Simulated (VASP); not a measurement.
# FeSi31C32 (a cell with a defect) in VASP: single point with HSE06

Aim: the single point of FeSi31C32 (a cell with a defect) with HSE06.

Program: VASP 6.6.1. These are calculated values, not measurements. Logs are shortened: lines on timing, memory, paths and dates and some standing lists are left out, and cuts for length are marked.

**1. The cell of the first run**

The cell holds a defect, 64 atoms: a = 8.759 Å, b = 8.759 Å, c = 8.759 Å, α = 90.00°, β = 90.00°, γ = 90.00°.

**2. Single point, HSE06, collinear spin, ferromagnetic start**

The input, POSCAR:

```
FeSi31C32
1.0
    8.7594545000      0.0000000000      0.0000000000
    0.0000000000      0.0000000000     -8.7594545000
    0.0000000000      8.7594545000      0.0000000000
Si C Fe
31 32 1
Direct
   -0.0002075200     -0.0002498800     -0.0003191600
   -0.0002406400      0.2496790900      0.2495978100
    0.2497084100     -0.0002868800      0.2495977100
    0.2497018200      0.2496706000     -0.0003455400
   -0.0002436700     -0.0002860500      0.4998006400
   -0.0002628800      0.2495080700      0.7499078300
    0.2495344600     -0.0003147500      0.7499155000
    0.2487615400      0.2487203200      0.5009958600
   -0.0002423100      0.4998833600     -0.0003540600
   -0.0002649700      0.7499866400      0.2494318200
    0.2487528600      0.5010614400      0.2486384000
    0.2495281700      0.7500007100     -0.0003866300
   -0.0002792500      0.4997408700      0.4996628000
   -0.0002710700      0.7499079400      0.7498275700
    0.2489823000      0.4994930900      0.7505715700
    0.2489877600      0.7506378000      0.4994096800
    0.4999171800     -0.0002878500     -0.0003562300
    0.5011051400      0.2487018100      0.2486266700
    0.7500198900     -0.0003182900      0.2494299800
    0.7500282300      0.2494987500     -0.0003872700
    0.4997771500     -0.0003222400      0.4996599500
    0.4995130700      0.2489384300      0.7505745800
    0.7499367900     -0.0003094300      0.7498242300
    0.7506645800      0.2489419100      0.4993961700
    0.4997788500      0.4997391800     -0.0003877900
    0.4995057500      0.7506460100      0.2488616700
    0.7506716200      0.4994744400      0.2488592100
    0.7499401100      0.7499060800     -0.0003695900
    0.5000701100      0.7503929500      0.7503189600
    0.7504117500      0.5000332700      0.7503147800
    0.7504021500      0.7503779600      0.4999681400
    0.1241404900      0.1241044400      0.3744562000
    0.1241303000      0.3745310100      0.1240278700
    0.3745681100      0.1240864200      0.1240214100
    0.3677360400      0.3676645900      0.3675644800
    0.1247279200      0.1246942800      0.8748768000
    0.1244837600      0.3746374700      0.6250476100
    0.3746635900      0.1244345100      0.6250487900
    0.3745877000      0.3745577300      0.8749398900
    0.1244809100      0.6251157600      0.3745547100
    0.1247254200      0.8749518000      0.1246226200
    0.3746586200      0.6251224800      0.1243584800
    0.3745882800      0.8750022300      0.3744774300
    0.1238830800      0.6250103300      0.8755722200
    0.1238870400      0.8756449300      0.6249248100
    0.3674765100      0.6313593800      0.6312937200
    0.3744753500      0.8755497100      0.8754745900
    0.6251548200      0.1244301900      0.3745440000
    0.6251607800      0.3746244000      0.1243592500
    0.8749899100      0.1246887100      0.1246212400
    0.8750364800      0.3745595400      0.3744772100
    0.6250418700      0.1238522400      0.8755704000
    0.6313640600      0.3674258200      0.6312663600
    0.8756848600      0.1238606500      0.6249220900
    0.8755836600      0.3744400400      0.8754634100
    0.6313543200      0.6313304300      0.3673378100
    0.6250380900      0.8756454900      0.1237827700
    0.8756867700      0.6250054800      0.1237872000
    0.8755783600      0.8755342600      0.3743688000
    0.6249215400      0.6248865700      0.8748223300
    0.6249192200      0.8748857600      0.6248165500
    0.8749154900      0.6248828000      0.6248142500
    0.8748564700      0.8748224600      0.8747503600
    0.4998425000      0.4997987700      0.4997326900
```

The input, INCAR.step1:

```
ALGO     = Normal         # electronic algorithm
EDIFF    = 1E-5           # SCF threshold, eV
ENCUT    = 520            # plane-wave cutoff, eV
GGA      = PE             # functional
ISIF     = 2              # what is computed and relaxed
ISMEAR   = -1             # smearing method
ISPIN    = 2              # spin polarisation
LASPH    = True           # aspherical terms in the spheres
LMAXMIX  = 4              # l up to which the mixer works
LORBIT   = 11             # projections on sites
LREAL    = Auto         
LUSENCCL = False        
LWAVE    = True           # write WAVECAR
MAGMOM   = 0 0 0 0 0 0 0 0 0 0 0 0 0 0 0 0 0 0 0 0 0 0 0 0 0 0 0 0 0 0 0 0 0 0 0 0 0 0 0 0 0 0 0 0 0 0 0 0 0 0 0 0 0 0 0 0 0 0 0 0 0 0 0 4 # initial moments
NBANDS   = 172            # bands
NELM     = 150            # most SCF steps
NUPDOWN  = 4.0            # fixed moment
PREC     = Accurate       # precision mode
SIGMA    = 0.01           # smearing width, eV
```

The input, INCAR.step2:

```
ALGO     = Normal         # electronic algorithm
EDIFF    = 1E-6           # SCF threshold, eV
ENCUT    = 520            # plane-wave cutoff, eV
GGA      = PE             # functional
HFSCREEN = 0.2079         # screening, 1/A
ISIF     = 2              # what is computed and relaxed
ISMEAR   = -1             # smearing method
ISPIN    = 2              # spin polarisation
ISTART   = 1            
LASPH    = True           # aspherical terms in the spheres
LCHARG   = True           # write CHGCAR
LELF     = True           # ELF
LHFCALC  = True           # exact exchange
LMAXMIX  = 4              # l up to which the mixer works
LORBIT   = 11             # projections on sites
LREAL    = Auto         
LUSENCCL = False        
LVHAR    = True         
LWAVE    = False          # write WAVECAR
MAGMOM   = 0 0 0 0 0 0 0 0 0 0 0 0 0 0 0 0 0 0 0 0 0 0 0 0 0 0 0 0 0 0 0 0 0 0 0 0 0 0 0 0 0 0 0 0 0 0 0 0 0 0 0 0 0 0 0 0 0 0 0 0 0 0 0 4 # initial moments
NBANDS   = 172            # bands
NELM     = 150            # most SCF steps
NUPDOWN  = 4.0            # fixed moment
PREC     = Accurate       # precision mode
PRECFOCK = Fast         
SIGMA    = 0.01           # smearing width, eV
```

The input, KPOINTS:

```
k-points
0
Gamma
  1 1 1
```

Potentials or basis: VASP PAW PBE potentials, release 64 (Si, C, Fe).

Command:

```bash
$ cat potpaw_PBE.64/Si/POTCAR potpaw_PBE.64/C/POTCAR potpaw_PBE.64/Fe/POTCAR > POTCAR
$ cp INCAR.step1 INCAR
$ mpirun -np 1 vasp_gam > vasp.out
$ cp INCAR.step2 INCAR
$ mpirun -np 1 vasp_gam > vasp.out
```

OUTCAR:

```text
EDIFF = 1E-6
   ENCUT = 520
   GGA = PE
   HFSCREEN = 0.2079
   ISIF = 2
   ISMEAR = -1
   ISPIN = 2
   ISTART = 1
   LASPH = True
   LHFCALC = True
   LORBIT = 11
   LREAL = Auto
   NELM = 150
   NUPDOWN = 4.0
   PREC = Accurate
   PRECFOCK = Fast

 ion  position               nearest neighbor table
   1  1.000  1.000  1.000-  41 1.89  50 1.89  36 1.89  63 1.90  12 3.09   7 3.09  20 3.09  10 3.09
                            19 3.09   6 3.09  14 3.10  28 3.10  23 3.10   4 3.10   3 3.10   2 3.10
   2  1.000  0.250  0.250-  51 1.89  50 1.90  33 1.90  32 1.90  27 3.09  24 3.09  20 3.10  19 3.10
                             1 3.10   4 3.10   3 3.10  13 3.10   9 3.10   5 3.10  11 3.10   8 3.10
   3  0.250  1.000  0.250-  43 1.89  41 1.90  34 1.90  32 1.90  26 3.09  16 3.09  12 3.10  10 3.10
                             1 3.10   4 3.10   2 3.10  21 3.10   5 3.10  17 3.10  18 3.10   8 3.10
   4  0.250  0.250  1.000-  39 1.89  36 1.90  33 1.90  34 1.90  22 3.09  15 3.09   6 3.10   7 3.10
                             1 3.10   2 3.10   3 3.10  25 3.10   9 3.10  17 3.10  11 3.10  18 3.10
   5  1.000  1.000  0.500-  45 1.89  54 1.89  59 1.89  32 1.89   8 3.08  16 3.09  24 3.09  31 3.09
                            14 3.10  23 3.10   7 3.10   6 3.10  10 3.10  19 3.10   3 3.10   2 3.10
   6  1.000  0.250  0.750-  55 1.89  54 1.89  37 1.90  36 1.90   8 3.08  15 3.09  20 3.09   1 3.09
                            24 3.09  23 3.09   7 3.09   4 3.10  30 3.10   5 3.10   9 3.10  13 3.10
   7  0.250  1.000  0.750-  47 1.89  45 1.89  38 1.90  36 1.90   8 3.08  22 3.09  12 3.09   1 3.09
                            16 3.09  14 3.09   6 3.09   4 3.10  29 3.10   5 3.10  17 3.10  21 3.10
   8  0.249  0.249  0.501-  35 1.88  38 1.89  37 1.89  32 1.90   6 3.08   7 3.08   5 3.08  21 3.10
                            13 3.10  22 3.10  15 3.10   2 3.10   3 3.10  64 3.11  11 3.13  18 3.13
   9  1.000  0.500  1.000-  44 1.89  58 1.89  55 1.89  33 1.89  11 3.08  15 3.09  27 3.09  30 3.09
[... 75 lines left out ...]
  62  0.875  0.625  0.625-  14 1.90  30 1.90  31 1.90  13 1.90
  63  0.875  0.875  0.875-  14 1.90  28 1.90  23 1.90   1 1.90
  64  0.500  0.500  0.500-  53 2.00  56 2.00  46 2.00  35 2.00  31 3.10  30 3.10  29 3.10  24 3.11
                            16 3.11  15 3.11  22 3.11  27 3.11  26 3.11   8 3.11  11 3.11  18 3.11

  LATTYP: Found a simple cubic cell.
 ALAT       =     8.7594545000

  Lattice vectors:

 A1 = (   8.7594545000,   0.0000000000,   0.0000000000)
 A2 = (   0.0000000000,   0.0000000000,  -8.7594545000)
 A3 = (   0.0000000000,   8.7594545000,   0.0000000000)

Analysis of symmetry for initial positions (statically):
=====================================================================
 Subroutine PRICEL returns:
 Original cell was already a primitive cell.

 Routine SETGRP: Setting up the symmetry group for a
 simple cubic supercell.

 Subroutine GETGRP returns: Found  1 space group operations
 (whereof  1 operations were pure point group operations)
 out of a pool of 48 trial point group operations.

The static configuration has the point symmetry C_1 .

Analysis of symmetry for dynamics (positions and initial velocities):
=====================================================================
 Subroutine PRICEL returns:
 Original cell was already a primitive cell.

 Routine SETGRP: Setting up the symmetry group for a
 simple cubic supercell.

 Subroutine GETGRP returns: Found  1 space group operations
 (whereof  1 operations were pure point group operations)
 out of a pool of 48 trial point group operations.

The dynamic configuration has the point symmetry C_1 .

Analysis of structural, dynamic, and magnetic symmetry:
=====================================================================
 Subroutine PRICEL returns:
 Original cell was already a primitive cell.

 Routine SETGRP: Setting up the symmetry group for a
 simple cubic supercell.

[... 242 lines left out ...]
   LRPA    =     F    only Hartree local field effects (RPA)
 spin polarized calculation
  energy-cutoff  :      520.00
  volume of cell :      672.10
 maximum number of plane-waves:      9019
 NGX is ok and might be reduce to    70
  NGX = 36; NGY = 36; NGZ = 36

 number of electron     259.9999968 magnetization       4.0000006

 Free energy of the ion-electron system (eV)
  ---------------------------------------------------
  ext. energy  EPLUGINS =         0.00000000
  ---------------------------------------------------
  free energy    TOTEN  =      -556.27185750 eV

  energy without entropy =     -556.27185750  energy(sigma->0) =     -556.27185750

 E-fermi :   7.4366     XC(G=0):  -9.3123

 val. band max:        7.8253372833   @ k =   0.0000   0.0000   0.0000
 cond. band min:       8.5426509974   @ k =   0.0000   0.0000   0.0000
 fundamental gap:      0.7173137140
 Fermi energy:         8.0745095732

 spin component 1

 k-point     1 :       0.0000    0.0000    0.0000
  band No.  band energies     occupation
      1      -9.5826      1.00000
      2      -7.9356      1.00000
      3      -7.9148      1.00000
      4      -7.9146      1.00000
      5      -7.8900      1.00000
      6      -7.8895      1.00000
[... 134 lines left out ...]
    141      12.5158      0.00000
    142      12.5175      0.00000
 Fermi energy:         7.4366022468

 spin component 2

 k-point     1 :       0.0000    0.0000    0.0000
  band No.  band energies     occupation
      1      -9.5739      1.00000
      2      -7.9603      1.00000
      3      -7.9136      1.00000
      4      -7.9132      1.00000
      5      -7.8615      1.00000
      6      -7.8607      1.00000
[... 134 lines left out ...]
    141      12.5509      0.00000
    142      12.5513      0.00000
 [bands above 142 left out]

------------------------ aborting loop because EDIFF is reached ----------------------------------------

  FORCE on cell =-STRESS in cart. coord.  units (eV):
  Direction    XX          YY          ZZ          XY          YZ          ZX
  --------------------------------------------------------------------------------------
  -------------------------------------------------------------------------------------
  Total      -17.0605405    -16.9395840    -16.9908089     -1.9183611      1.8819061      1.9454831
  in kB      -40.6698139    -40.3814713    -40.5035841     -4.5730902      4.4861869      4.6377450
  external PRESSURE =     -40.5182898 kB  Pullay stress =       0.0000000 kB

 VOLUME and BASIS-vectors are now :
 -----------------------------------------------------------------------------
  energy-cutoff  :      520.00
  volume of cell :      672.10
      direct lattice vectors                 reciprocal lattice vectors
     8.759454500  0.000000000  0.000000000     0.114162360 -0.000000000  0.000000000
     0.000000000  0.000000000 -8.759454500     0.000000000  0.000000000 -0.114162360
     0.000000000  8.759454500  0.000000000    -0.000000000  0.114162360  0.000000000

 POSITION                                       TOTAL-FORCE (eV/Angst)
 -----------------------------------------------------------------------------------
      8.75764      8.75666     -8.75727        -0.018662     -0.017835      0.016347
      8.75735      2.18634     -2.18705        -0.106109      0.025414     -0.024708
      2.18731      2.18634     -8.75694         0.027445      0.024178      0.102520
      2.18725      8.75643     -2.18698         0.028560     -0.105219     -0.024423
      8.75732      4.37798     -8.75695        -0.028880      0.219235      0.027052
      8.75715      6.56878     -2.18555        -0.036911     -0.026965      0.044098
[... 56 lines left out ...]
      7.66327      7.66234     -7.66297        -0.015149     -0.016176      0.015148
      4.37835      4.37739     -4.37796         0.159007      0.163045     -0.163086
 -----------------------------------------------------------------------------------
    total drift:                                0.058277      0.078946     -0.070082

  FREE ENERGIE OF THE ION-ELECTRON SYSTEM (eV)
  ---------------------------------------------------
  free  energy   TOTEN  =      -556.2718575033 eV

  energy  without entropy=     -556.2718575032  energy(sigma->0) =     -556.27185750

 total charge

# of ion       s       p       d       tot
------------------------------------------
    1        0.708   0.979   0.000   1.688
    2        0.709   0.980   0.000   1.689
    3        0.709   0.980   0.000   1.689
    4        0.709   0.980   0.000   1.689
    5        0.712   0.986   0.000   1.698
    6        0.709   0.979   0.000   1.688
[... 56 lines left out ...]
   63        0.831   1.712   0.000   2.543
   64        0.528   0.623   6.003   7.154
--------------------------------------------------
tot         49.213  85.534   6.003 140.750

 magnetization (x)

# of ion       s       p       d       tot
------------------------------------------
    1        0.000   0.001   0.000   0.001
    2        0.000   0.001   0.000   0.001
    3        0.000   0.001   0.000   0.001
    4        0.000   0.001   0.000   0.001
    5        0.001   0.001   0.000   0.002
    6       -0.000   0.000   0.000   0.000
[... 56 lines left out ...]
   63       -0.000  -0.003   0.000  -0.003
   64        0.023   0.113   3.327   3.462
--------------------------------------------------
tot          0.061   0.210   3.327   3.598
```

Wall time 27 min (1 × NVIDIA H100 80GB with 1 thread of AMD EPYC 7R13 (Zen 3), shared host); peak memory 1.7 GiB.

What came out:

```yaml
Free_energy: -556.2719 eV
Pressure: -4.1 GPa
Largest_force: 0.425 eV/Å
Net_moment: 4.00 μB per cell
Site_moments: Si +0.00, +0.01, -0.00 (each value once); C -0.02, -0.14, -0.00, +0.00, +0.01, +0.07, -0.01, +0.06 (each value once); Fe +3.46 μB
Valence_electrons_inside_the_program's_atomic_spheres: Si 1.69, 1.70 (each value once); C 2.54, 2.49, 2.52 (each value once); Fe 7.15
```

Forces in eV/Å, atoms in the order of the input:
```
Si  -0.019 -0.018  0.016
Si  -0.106  0.025 -0.025
Si   0.027  0.024  0.103
Si   0.029 -0.105 -0.024
Si  -0.029  0.219  0.027
Si  -0.037 -0.027  0.044
Si  -0.042 -0.026  0.036
Si  -0.109  0.396  0.111
Si  -0.029 -0.029 -0.215
Si  -0.036 -0.044  0.030
Si  -0.109 -0.112 -0.393
Si  -0.041 -0.037  0.029
Si  -0.053  0.003 -0.002
Si   0.025  0.012 -0.012
Si   0.085 -0.004 -0.200
Si   0.084  0.201  0.007
Si   0.211 -0.029  0.027
Si   0.387 -0.112  0.111
Si  -0.027 -0.045  0.034
Si  -0.028 -0.036  0.044
Si   0.001  0.003  0.052
Si   0.198 -0.003 -0.083
Si   0.013  0.013 -0.027
Si  -0.005  0.198 -0.081
Si   0.000 -0.054 -0.002
Si   0.196  0.079  0.005
Si  -0.004  0.080 -0.196
Si   0.012  0.023 -0.011
Si   0.031 -0.029  0.033
Si  -0.032 -0.029 -0.039
Si  -0.029  0.045  0.030
C    0.082 -0.140 -0.084
C    0.081  0.084  0.139
C   -0.138  0.083 -0.081
C   -0.079 -0.089  0.086
C    0.017  0.034 -0.017
C    0.036 -0.055  0.006
C   -0.006 -0.055 -0.037
C   -0.042  0.041  0.043
C    0.035 -0.006  0.052
C    0.016  0.018 -0.035
C   -0.006  0.036  0.053
C   -0.041 -0.041 -0.040
C   -0.020  0.037  0.082
C   -0.020 -0.083 -0.039
C   -0.264 -0.118  0.118
C   -0.045  0.002 -0.004
C   -0.053 -0.005 -0.035
C   -0.052  0.035  0.007
C    0.036  0.017 -0.017
C    0.040 -0.041  0.042
C   -0.080  0.037  0.019
C   -0.121 -0.116  0.271
C    0.040 -0.082  0.020
C    0.002  0.003  0.047
C   -0.123 -0.277  0.121
C   -0.080 -0.018 -0.038
C    0.039 -0.017  0.081
C    0.000 -0.051 -0.001
C    0.012  0.018 -0.011
C    0.012  0.011 -0.015
C    0.013  0.011 -0.011
C   -0.015 -0.016  0.015
Fe   0.159  0.163 -0.163
```

Stress tensor (GPa, compression positive):
```
-4.07 -0.46  0.46
-0.46 -4.04  0.45
 0.46  0.45 -4.05
```

Caveat: the k points lie up to 0.72 Å⁻¹ apart; the PAW data sets were made with another functional, which shifts forces and pressure a little; the total moment is fixed, so each spin has its own Fermi level and the state may be an excited one.
